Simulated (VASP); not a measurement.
## AgI (relaxed from the wurtzite structure, space group P6_3mc): computed properties

Method: r2SCAN meta-GGA, VASP's PBE PAW potentials (set 64) (plane waves; VASP 6.6.1).

For AgI, the space group is P6_3mc (186) and the cell comes out as a = b = 4.639 Å, c = 7.575 Å, α = β = 90.00°, γ = 120.00°. The volume per atom comes out as 35.30 Å³/atom and the band gap (over mesh and band path) is 1.83 eV. The smallest direct gap (over mesh and band path) comes out as 1.83 eV and the band-edge character is direct, Γ to Γ. The density comes out as 5.52 g/cm³.

```
AgI
1.0
    4.63922     0.00000     0.00000
   -2.31961     4.01768     0.00000
    0.00000     0.00000     7.57549
Ag I
2 2
Direct
  0.33333   0.66667   0.99999
  0.66667   0.33333   0.49999
  0.33333   0.66667   0.37501
  0.66667   0.33333   0.87501
```

Unless said otherwise, spin-orbit coupling is left out, though it shifts the bands of the heavy elements here.

The structure was generated: AgI was put into the wurtzite type (P6_3mc), which need not be its known phase. It was relaxed first. Symmetry was kept, so distortions that lower it aren't found.
